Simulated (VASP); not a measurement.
Here is the system:

```
Cr
1.0
    2.81596     0.00000     0.00000
    0.00000     2.84413     0.00000
    0.00000     0.00000     2.88800
Cr
2
Direct
  0.00000   0.00000   0.00000
  0.50858   0.50000   0.50000
```
Starting moments (μB, in the order of the record's atoms Cr Cr): 1.5 -1.5.

Method: PBE GGA, VASP's PBE PAW potentials (set 64) (plane waves; VASP). Run with 400 eV cut-off, 12×12×11 Γ-centred mesh, first-order Methfessel-Paxton smearing of 0.10 eV, potentials Cr_pv.

Task: Which forces act on the atoms, in eV/Å?

Result: 
```tsv
atom	Fx	Fy	Fz
Cr1	0.149	0.000	0.000
Cr2	-0.149	0.000	0.000
```

Task: Give the stress tensor in GPa (positive for a compressed cell).

Result: 
```
 6.49   0.00   0.00
 0.00   2.25   0.00
 0.00   0.00  -3.22
```
The pressure is its mean diagonal, 1.84 GPa.

The compound is Cr in the bcc, AFM order structure. The cell was not relaxed at this level.
